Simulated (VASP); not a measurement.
A convergence study with VASP on MgB$_{2}$ (AlB2 type): one setting is varied, all else stays as given below, so the limit is that of these other settings. The cell's lengths are 1 % over those of the tabulated start and one atom is moved, so it is off equilibrium.

```yaml
crystal:
  lattice:
    - [1.56045, -2.70278, 0.00000]
    - [1.56045, 2.70278, 0.00000]
    - [0.00000, 0.00000, 3.55520]
  atoms:
    - { symbol: Mg, position: [0.00000, 0.00000, 0.00000] }
    - { symbol: B, position: [0.33333, 0.66667, 0.50000] }
    - { symbol: B, position: [0.68608, 0.35275, 0.50000] }
```

Calculation: PBE GGA, VASP's PBE PAW potentials (set 64) (plane waves; VASP). The tightest run used: 1000 eV cut-off, 13×13×10 Γ-centred mesh, first-order Methfessel-Paxton smearing of 0.10 eV, potentials Mg B.

| setting | E (eV/atom) | pressure (GPa) | largest force (eV/Å) | plane waves |
|---|---|---|---|---|
| ENCUT = 250 | -5.0632 | -9.56 | 0.352 | 280 |
| ENCUT = 350 | -5.0947 | -5.93 | 0.341 | 455 |
| ENCUT = 450 | -5.0957 | -5.59 | 0.341 | 685 |

These are the cheaper rows. Estimate the results at ENCUT = 1000, and how far the last row shown lies from them.

| quantity | tightest run | last row shown is off by |
|---|---|---|
| E (eV/atom) | -5.0972 | 0.0014 |
| pressure (GPa) | -5.61 | 0.02 |
| largest force (eV/Å) | 0.340 | 0.001 |

Left out are rungs that failed or repeat a setting and relaxations that didn't move; long series are thinned to 24 rows.

The compound is MgB2 in the AlB2 type structure. The cell was not relaxed at this level, it is distorted from the ideal structure.
